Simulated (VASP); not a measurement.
# LuAgO2 (CuAu-ordered zincblende type (invented)) (P-4m2) in VASP: notebook

LuAgO2 (CuAu-ordered zincblende type (invented)) is run at these levels: PBEsol; tasks: single point.

Program: VASP 6.6.1. These are calculated values, not measurements. Logs are shortened: lines on timing, memory, paths and dates and some standing lists are left out, and cuts for length are marked.

### 1 The cell of the first run

Symmetry: P-4m2, No. 115, tetragonal system. Conventional cell: a = 3.651 Å, b = 3.651 Å, c = 4.798 Å, α = 90.00°, β = 90.00°, γ = 90.00°. Ag (site symmetry -4m2) has 4 O at 2.29 Å within 3.0 Å. Within 2.8 Å of Lu (site symmetry -4m2) lie 4 O at 2.09 Å. Within 2.8 Å of O (site symmetry 2mm) lie 2 Lu at 2.09 Å and 2 Ag at 2.29 Å.

### 2 Single point, PBEsol (strain zz of -0.005, then relaxed in part)

Input file INCAR:

```
PREC = Accurate ; ENCUT = 520
EDIFF = 1E-6 ; ISMEAR = 0
SIGMA = 0.01 ; LREAL = False
LASPH = True ; NELM = 100
ALGO = Normal ; ISIF = 2
LWAVE = False ; LCHARG = False
GGA = PS ; NBANDS = 32
```

Input file KPOINTS:

```
regular mesh
0
Gamma
  8 8 6
```

Input file POSCAR:

```
LuAgO2
1.0
    3.6505588642      0.0000000000      0.0000000000
    0.0000000000      3.6505588642      0.0000000000
    0.0000000000      0.0000000000      4.7979134292
Ag Lu O
1 1 2
Direct
    0.0000000000      0.0000000000      0.0000000000
    0.5000000000      0.5000000000      0.5000000000
    0.0000000000      0.5000000000      0.2874230548
    0.5000000000      0.0000000000      0.7125769452
```

Potentials or basis: VASP PAW PBE potentials, release 64 (Ag, Lu, O).

Command:

```
> cat potpaw_PBE.64/Ag/POTCAR potpaw_PBE.64/Lu/POTCAR potpaw_PBE.64/O/POTCAR > POTCAR
> mpirun -np 1 vasp_std > vasp.out
```

OUTCAR:

```text
PREC = Accurate
   ENCUT = 520
   EDIFF = 1E-6
   ISMEAR = 0
   LREAL = False
   LASPH = True
   NELM = 100
   ISIF = 2
   GGA = PS

 ion  position               nearest neighbor table
   1  0.000  0.000  0.000-   3 2.29   4 2.29   3 2.29   4 2.29   2 3.52   2 3.52   2 3.52   2 3.52
                             2 3.52   2 3.52   2 3.52   2 3.52
   2  0.500  0.500  0.500-   3 2.09   4 2.09   4 2.09   3 2.09   1 3.52   1 3.52   1 3.52   1 3.52
                             1 3.52   1 3.52   1 3.52   1 3.52
   3  0.000  0.500  0.287-   2 2.09   2 2.09   1 2.29   1 2.29
   4  0.500  0.000  0.713-   2 2.09   2 2.09   1 2.29   1 2.29

  LATTYP: Found a simple tetragonal cell.
 ALAT       =     3.6505588642
 C/A-ratio  =     1.3142955935

  Lattice vectors:

 A1 = (   3.6505588642,   0.0000000000,   0.0000000000)
 A2 = (   0.0000000000,   3.6505588642,   0.0000000000)
 A3 = (   0.0000000000,   0.0000000000,   4.7979134292)

Analysis of symmetry for initial positions (statically):
=====================================================================
 Subroutine PRICEL returns:
 Original cell was already a primitive cell.

 Routine SETGRP: Setting up the symmetry group for a
 simple tetragonal supercell.

 Subroutine GETGRP returns: Found  8 space group operations
 (whereof  8 operations were pure point group operations)
 out of a pool of 16 trial point group operations.

The static configuration has the point symmetry D_2d.

Analysis of symmetry for dynamics (positions and initial velocities):
=====================================================================
 Subroutine PRICEL returns:
 Original cell was already a primitive cell.

 Routine SETGRP: Setting up the symmetry group for a
 simple tetragonal supercell.

 Subroutine GETGRP returns: Found  8 space group operations
 (whereof  8 operations were pure point group operations)
 out of a pool of 16 trial point group operations.

The dynamic configuration has the point symmetry D_2d.

 Subroutine INISYM returns: Found  8 space group operations
 (whereof  8 operations are pure point group operations),
 and found     1 'primitive' translations

----------------------------------------------------------------------------------------

                                     Primitive cell

  volume of cell :      63.9398

[... 91 lines left out ...]
   NELM   =    100;   NELMIN=  2; NELMDL= -5     # of ELM steps
   EDIFF  = 0.1E-05   stopping-criterion for ELM
   LREAL  =      F    real-space projection
   EDIFFG = 0.1E-04   stopping-criterion for IOM
   NSW    =      0    number of steps for IOM
   IBRION =     -1    ionic relax: 0-MD 1-quasi-New 2-CG
   NFREE  =      0    steps in history (QN), initial steepest desc. (CG)
   ISIF   =      2    stress and relaxation
   ISYM   =      2    0-nonsym 1-usesym 2-fastsym
   POTIM  = 0.5000    time-step for ionic-motion
   TEBEG  =    0.0;   TEEND  =   0.0 temperature during run
   PSTRESS=    0.0 pullay stress
   NELECT =      48.0000    total number of electrons
   NUPDOWN=      -1.0000    fix difference up-down
   EMIN   =  10.00;   EMAX   =-10.00  energy-range for DOS
   EFERMI =   0.00;   METHOD = LEGACY
   ISMEAR =     0;   SIGMA  =   0.01  broadening in eV -4-tet -1-fermi 0-gaus
   EFERMI_NEDOS =   21; number of points for ismear=-14 and -15
   IALGO  =     38    algorithm
   IMIX   =      4    mixing-type and parameters
     AMIX     =   0.40;   BMIX     =  1.00
     AMIX_MAG =   1.60;   BMIX_MAG =  1.00
  volume/ion in A,a.u.               =      15.98       107.87
  Fermi-wavevector in a.u.,A,eV,Ry     =   1.487870  2.811666 30.119978  2.213756
  Thomas-Fermi vector in A             =   2.600976
   LORBIT       =      0    0 simple, 1 ext, 2 COOP (PROOUT), +10 PAW based schemes
   GGA     = PS    functional components
   LHFCALC =     F    Hartree Fock is set to
   AEXX    =    0.0000 exact exchange contribution
   IVDW    =     0    specifies the selected vdW correction
   LEPSILON=     F    determine dielectric tensor
   LRPA    =     F    only Hartree local field effects (RPA)
 non-spin polarized calculation
 Gauss-broadening in eV      SIGMA  =   0.01
  energy-cutoff  :      520.00
  volume of cell :       63.94
 maximum number of plane-waves:      1736
 NGX is ok and might be reduce to    28
   NGX = 13   NGY = 13   NGZ = 17

 number of electron      48.0000001 magnetization

 Free energy of the ion-electron system (eV)
  ---------------------------------------------------
  ext. energy  EPLUGINS =         0.00000000
  ---------------------------------------------------
  free energy    TOTEN  =       -26.62296956 eV

  energy without entropy =      -26.62296956  energy(sigma->0) =      -26.62296956

 E-fermi :   2.6739     XC(G=0): -10.8942

 val. band max:        2.4897635054   @ k =   0.0000   0.0000   0.5000
 cond. band min:       2.7152286582   @ k =   0.0000   0.0000   0.0000
 fundamental gap:      0.2254651528
 Fermi energy:         2.6739256866

 k-point     1 :       0.0000    0.0000    0.0000
  band No.  band energies     occupation
      1     -51.6256      2.00000
      2     -22.7169      2.00000
      3     -22.3773      2.00000
      4     -22.3773      2.00000
      5     -14.9595      2.00000
      6     -14.2484      2.00000
[... 829 lines left out ...]
     31      11.4475      0.00000
     32      11.9268      0.00000

 [... further k-points ...]

------------------------ aborting loop because EDIFF is reached ----------------------------------------

  FORCE on cell =-STRESS in cart. coord.  units (eV):
  Direction    XX          YY          ZZ          XY          YZ          ZX
  --------------------------------------------------------------------------------------
  -------------------------------------------------------------------------------------
  Total        0.4388151      0.4388151      0.3222976      0.0000000      0.0000000     -0.0000000
  in kB       10.9956531     10.9956531      8.0760037      0.0000000      0.0000000     -0.0000000
  external PRESSURE =      10.0224366 kB  Pullay stress =       0.0000000 kB

 VOLUME and BASIS-vectors are now :
 -----------------------------------------------------------------------------
  energy-cutoff  :      520.00
  volume of cell :       63.94
      direct lattice vectors                 reciprocal lattice vectors
     3.650558864  0.000000000  0.000000000     0.273930660  0.000000000  0.000000000
     0.000000000  3.650558864  0.000000000     0.000000000  0.273930660  0.000000000
     0.000000000  0.000000000  4.797913429     0.000000000  0.000000000  0.208423936

 POSITION                                       TOTAL-FORCE (eV/Angst)
 -----------------------------------------------------------------------------------
      0.00000      0.00000      0.00000        -0.000000     -0.000000     -0.000000
      1.82528      1.82528      2.39896        -0.000000      0.000000     -0.000000
      0.00000      1.82528      1.37903        -0.000000     -0.000000     -0.095239
      1.82528      0.00000      3.41888         0.000000     -0.000000      0.095239
 -----------------------------------------------------------------------------------
    total drift:                                0.000000      0.000000      0.000000

  FREE ENERGIE OF THE ION-ELECTRON SYSTEM (eV)
  ---------------------------------------------------
  free  energy   TOTEN  =       -26.6229695632 eV

  energy  without entropy=      -26.6229695632  energy(sigma->0) =      -26.62296956
```

stdout:

```text
POSCAR found type information on POSCAR AgLuO
 POSCAR found :  3 types and       4 ions
 scaLAPACK will be used
 -----------------------------------------------------------------------------
|                                                                             |
|                                                                             |
|     You enforced a specific xc type in the INCAR file but a different       |
|     I HOPE YOU KNOW WHAT YOU ARE DOING!                                     |
|                                                                             |
 -----------------------------------------------------------------------------

 LDA part: xc-table for (Slater+PW92), standard interpolation
 POSCAR, INCAR and KPOINTS ok, starting setup
 FFT: planning ... GRIDC
 FFT: planning ... GRID_SOFT
 FFT: planning ... GRID
 WAVECAR not read
 entering main loop
```

Run time: 2.1 min. Hardware: 1 thread of AMD EPYC 7R43 (Zen 3), shared host; peak memory 0.24 GiB.

What came out:

| Item | Value |
| --- | --- |
| Free energy | -26.6230 eV |
| Pressure | 1.0 GPa |
| Largest force | 0.095 eV/Å |
| Band gap on the k mesh | 0.23 eV, indirect (least direct gap 0.52 eV) |

Forces on the atoms (eV/Å):
```
Ag   0.000  0.000  0.000
Lu   0.000  0.000  0.000
O    0.000  0.000 -0.095
O    0.000  0.000  0.095
```

Stress tensor (GPa, compression positive):
```
1.10 0.00 0.00
0.00 1.10 0.00
0.00 0.00 0.81
```

Levels at points of the mesh, in eV from the valence-band top:
```
           k point  band 22  band 23  band 24  band 25  band 26  band 27
(0.00, 0.00, 0.00)    -1.48    -0.29    -0.29     0.23     5.21     5.74
(0.50, 0.00, 0.00)    -1.11    -0.78    -0.74     3.18     3.97     6.05
(0.50, 0.50, 0.00)    -1.27    -1.26    -0.98     3.52     3.52     4.96
(0.00, 0.00, 0.50)    -1.07     0.00     0.00     2.86     3.19     6.33
(0.50, 0.00, 0.50)    -1.32    -0.41    -0.36     3.92     4.62     5.52
(0.50, 0.50, 0.50)    -1.67    -1.55    -1.33     4.16     4.16     6.17
```

Caveat: the cell differs from its parent crystal (strain zz of -0.005, then relaxed in part); the PAW data sets were made with another functional, which shifts forces and pressure a little; spin-orbit coupling is left out, which moves the levels of the heavy elements.

### 3 Single point, PBEsol (strain zz of +0.005, then relaxed in part)

Input file INCAR:

```
SYSTEM = LuAgO2
ALGO     = Normal         ! electronic algorithm
EDIFF    = 1E-6           ! SCF threshold, eV
ENCUT    = 520            ! plane-wave cutoff, eV
GGA      = PS             ! functional
ISIF     = 2              ! what is computed and relaxed
ISMEAR   = 0              ! smearing method
LASPH    = .TRUE.         ! aspherical terms in the spheres
LCHARG   = .FALSE.        ! write CHGCAR
LREAL    = .FALSE.        ! projectors in reciprocal space
LWAVE    = .FALSE.        ! write WAVECAR
NBANDS   = 32             ! bands
NELM     = 80             ! most SCF steps
PREC     = Accurate       ! precision mode
SIGMA    = 0.01           ! smearing width, eV
```

Input file KPOINTS:

```
k-points
0
G
  8 8 6
  0 0 0
```

Input file POSCAR:

```
LuAgO2
1.0
    3.6505588642      0.0000000000      0.0000000000
    0.0000000000      3.6505588642      0.0000000000
    0.0000000000      0.0000000000      4.8461336647
Ag Lu O
1 1 2
Direct
    0.0000000000      0.0000000000      0.0000000000
    0.5000000000      0.5000000000      0.5000000000
    0.0000000000      0.5000000000      0.2882839946
    0.5000000000      0.0000000000      0.7117160054
```

Potentials or basis: VASP PAW PBE potentials, release 64 (Ag, Lu, O).

Command:

```
> cat potpaw_PBE.64/Ag/POTCAR potpaw_PBE.64/Lu/POTCAR potpaw_PBE.64/O/POTCAR > POTCAR
> mpirun -np 1 vasp_std > vasp.out
```

OUTCAR:

```text
SYSTEM = LuAgO2
   EDIFF = 1E-6
   ENCUT = 520
   GGA = PS
   ISIF = 2
   ISMEAR = 0
   LASPH = .TRUE.
   LREAL = .FALSE.
   NELM = 80
   PREC = Accurate

 ion  position               nearest neighbor table
   1  0.000  0.000  0.000-   3 2.30   4 2.30   3 2.30   4 2.30   2 3.54   2 3.54   2 3.54   2 3.54
                             2 3.54   2 3.54   2 3.54   2 3.54
   2  0.500  0.500  0.500-   3 2.09   4 2.09   4 2.09   3 2.09   1 3.54   1 3.54   1 3.54   1 3.54
                             1 3.54   1 3.54   1 3.54   1 3.54
   3  0.000  0.500  0.288-   2 2.09   2 2.09   1 2.30   1 2.30
   4  0.500  0.000  0.712-   2 2.09   2 2.09   1 2.30   1 2.30

  LATTYP: Found a simple tetragonal cell.
 ALAT       =     3.6505588642
 C/A-ratio  =     1.3275045945

  Lattice vectors:

 A1 = (   3.6505588642,   0.0000000000,   0.0000000000)
 A2 = (   0.0000000000,   3.6505588642,   0.0000000000)
 A3 = (   0.0000000000,   0.0000000000,   4.8461336647)

Analysis of symmetry for initial positions (statically):
=====================================================================
 Subroutine PRICEL returns:
 Original cell was already a primitive cell.

[... 175 lines left out ...]

 val. band max:        2.3846928490   @ k =   0.0000   0.0000   0.5000
 cond. band min:       2.6247677914   @ k =   0.0000   0.0000   0.0000
 fundamental gap:      0.2400749425
 Fermi energy:         2.5580684333

 k-point     1 :       0.0000    0.0000    0.0000
  band No.  band energies     occupation
      1     -51.7147      2.00000
      2     -22.7987      2.00000
      3     -22.4623      2.00000
      4     -22.4623      2.00000
      5     -14.9979      2.00000
      6     -14.2962      2.00000
[... 829 lines left out ...]
     31      11.3063      0.00000
     32      11.7600      0.00000

 [... further k-points ...]

------------------------ aborting loop because EDIFF is reached ----------------------------------------

  FORCE on cell =-STRESS in cart. coord.  units (eV):
  Direction    XX          YY          ZZ          XY          YZ          ZX
  --------------------------------------------------------------------------------------
  -------------------------------------------------------------------------------------
  Total        0.1008243      0.1008243     -0.0208527      0.0000000      0.0000000     -0.0000000
  in kB        2.5012776      2.5012776     -0.5173193      0.0000000      0.0000000     -0.0000000
  external PRESSURE =       1.4950786 kB  Pullay stress =       0.0000000 kB

 VOLUME and BASIS-vectors are now :
 -----------------------------------------------------------------------------
  energy-cutoff  :      520.00
  volume of cell :       64.58
      direct lattice vectors                 reciprocal lattice vectors
     3.650558864  0.000000000  0.000000000     0.273930660  0.000000000  0.000000000
     0.000000000  3.650558864  0.000000000     0.000000000  0.273930660  0.000000000
     0.000000000  0.000000000  4.846133665     0.000000000  0.000000000  0.206350066

 POSITION                                       TOTAL-FORCE (eV/Angst)
 -----------------------------------------------------------------------------------
      0.00000      0.00000      0.00000         0.000000     -0.000000      0.000000
      1.82528      1.82528      2.42307         0.000000     -0.000000      0.000000
      0.00000      1.82528      1.39706         0.000000     -0.000000     -0.094614
      1.82528      0.00000      3.44907         0.000000      0.000000      0.094614
 -----------------------------------------------------------------------------------
    total drift:                                0.000000      0.000000      0.000000

  FREE ENERGIE OF THE ION-ELECTRON SYSTEM (eV)
  ---------------------------------------------------
  free  energy   TOTEN  =       -26.6242536712 eV

  energy  without entropy=      -26.6242536712  energy(sigma->0) =      -26.62425367
```

Wall time 2.1 min (1 thread of AMD EPYC 7R43 (Zen 3), shared host); peak memory 0.24 GiB.

What came out:

| Item | Value |
| --- | --- |
| Free energy | -26.6243 eV |
| Pressure | 0.1 GPa |
| Largest force | 0.095 eV/Å |
| Band gap on the k mesh | 0.24 eV, indirect (least direct gap 0.52 eV) |

Forces in eV/Å, atoms in the order of the input:
```
Ag   0.000  0.000  0.000
Lu   0.000  0.000  0.000
O    0.000  0.000 -0.095
O    0.000  0.000  0.095
```

Levels at points of the mesh, in eV from the valence-band top:
| k point | band 21 | band 22 | band 23 | band 24 | band 25 | band 26 | band 27 | band 28 |
| --- | --- | --- | --- | --- | --- | --- | --- | --- |
| (0.00, 0.00, 0.00) | -1.80 | -1.48 | -0.28 | -0.28 | 0.24 | 5.21 | 5.78 | 6.54 |
| (0.50, 0.00, 0.00) | -1.74 | -1.07 | -0.75 | -0.75 | 3.21 | 3.98 | 6.05 | 6.32 |
| (0.50, 0.50, 0.00) | -1.25 | -1.23 | -1.23 | -0.98 | 3.54 | 3.54 | 5.03 | 6.13 |
| (0.00, 0.00, 0.50) | -2.04 | -1.08 | 0.00 | 0.00 | 2.82 | 3.18 | 6.32 | 6.48 |
| (0.50, 0.00, 0.50) | -1.53 | -1.29 | -0.42 | -0.36 | 3.92 | 4.62 | 5.52 | 6.11 |
| (0.50, 0.50, 0.50) | -1.60 | -1.60 | -1.48 | -1.31 | 4.16 | 4.16 | 6.18 | 6.46 |

Caveat: the cell differs from its parent crystal (strain zz of +0.005, then relaxed in part); the PAW data sets were made with another functional, which shifts forces and pressure a little; spin-orbit coupling is left out, which moves the levels of the heavy elements. A k mesh can miss the band edges.

### 4 Single point, PBEsol

This run uses another cell than the first one, of 16.07 Å³/atom, 1.005 times its volume.

Input file INCAR:

```
SYSTEM = LuAgO2
  ALGO = Normal
  EDIFF = 1E-6
  ENCUT = 520
  GGA = PS
  ISIF = 2
  ISMEAR = 0
  LASPH = .TRUE.
  LCHARG = .FALSE.
  LREAL = .FALSE.
  LWAVE = .FALSE.
  NBANDS = 32
  NELM = 100
  PREC = Accurate
  SIGMA = 0.01
```

Input file KPOINTS:

```
k-points
0
G
  10 10 8
  0 0 0
```

Input file POSCAR:

```
LuAgO2
1.0
    3.6505588642      0.0000000000      0.0000000000
    0.0000000000      3.6505588642      0.0000000000
    0.0000000000      0.0000000000      4.8220235470
Ag Lu O
1 1 2
Direct
    0.0000000000      0.0000000000      0.0000000000
    0.5000000000      0.5000000000      0.5000000000
    0.0000000000      0.5000000000      0.2878487679
    0.5000000000      0.0000000000      0.7121512321
```

Command:

```
> cat potpaw_PBE.64/Ag/POTCAR potpaw_PBE.64/Lu/POTCAR potpaw_PBE.64/O/POTCAR > POTCAR
> mpirun -np 1 vasp_std > vasp.out
```

It took 3.3 min on 1 thread of AMD EPYC 7R43 (Zen 3), shared host; peak memory 0.32 GiB.

The run converged. Its results:

```yaml
Free_energy: -26.6241 eV
Pressure: 0.6 GPa
Largest_force: 0.095 eV/Å
Band_gap_on_the_k_mesh: 0.23 eV, indirect (least direct gap 0.52 eV)
```

Forces in eV/Å, atoms in the order of the input:
```
Ag   0.000  0.000  0.000
Lu   0.000  0.000  0.000
O    0.000  0.000 -0.095
O    0.000  0.000  0.095
```

Stress tensor (GPa, compression positive):
```
0.67 0.00 0.00
0.00 0.67 0.00
0.00 0.00 0.38
```

Levels at points of the mesh, in eV from the valence-band top:
```csv
k point,band 20,band 21,band 22,band 23,band 24,band 25,band 26,band 27,band 28,band 29
"(0.00, 0.00, 0.00)",-2.08,-1.80,-1.48,-0.29,-0.29,0.23,5.21,5.76,6.52,8.86
"(0.50, 0.00, 0.00)",-1.97,-1.76,-1.09,-0.77,-0.74,3.19,3.97,6.05,6.31,6.65
"(0.50, 0.50, 0.00)",-1.66,-1.26,-1.25,-1.25,-0.98,3.53,3.53,5.00,6.14,7.08
"(0.00, 0.00, 0.50)",-2.18,-2.06,-1.07,0.00,0.00,2.84,3.18,6.33,6.47,7.63
"(0.50, 0.00, 0.50)",-1.96,-1.54,-1.30,-0.41,-0.36,3.92,4.62,5.52,6.10,6.29
"(0.50, 0.50, 0.50)",-1.70,-1.64,-1.64,-1.52,-1.32,4.16,4.16,6.18,6.46,6.81
```

Caveat: the PAW data sets were made with another functional, which shifts forces and pressure a little; spin-orbit coupling is left out, which moves the levels of the heavy elements. A k mesh can miss the band edges.

### 5 Summary

| cell | k mesh | gap on the mesh (eV) | pressure (GPa) | largest force (eV/Å) |
| --- | --- | --- | --- | --- |
| a = 3.651, b = 3.651, c = 4.798 Å, 4 atoms | 8 × 8 × 6 | 0.23 | 1.0 | 0.10 |
| a = 3.651, b = 3.651, c = 4.846 Å, 4 atoms | 8 × 8 × 6 | 0.24 | 0.1 | 0.09 |
| a = 3.651, b = 3.651, c = 4.822 Å, 4 atoms | 10 × 10 × 8 | 0.23 | 0.6 | 0.10 |

Alike in all rows: task single point; level PBEsol; potentials or basis VASP PAW PBE potentials, release 64 (Ag, Lu, O); no spin polarisation; cutoff (eV) 520; smearing gaussian 0.01 eV.

Caveats: the PAW data sets were made with another functional, which shifts forces and pressure a little; spin-orbit coupling is left out, which moves the levels of the heavy elements.

Total energies depend on the potentials used, so only differences within one code and one set of settings carry meaning.
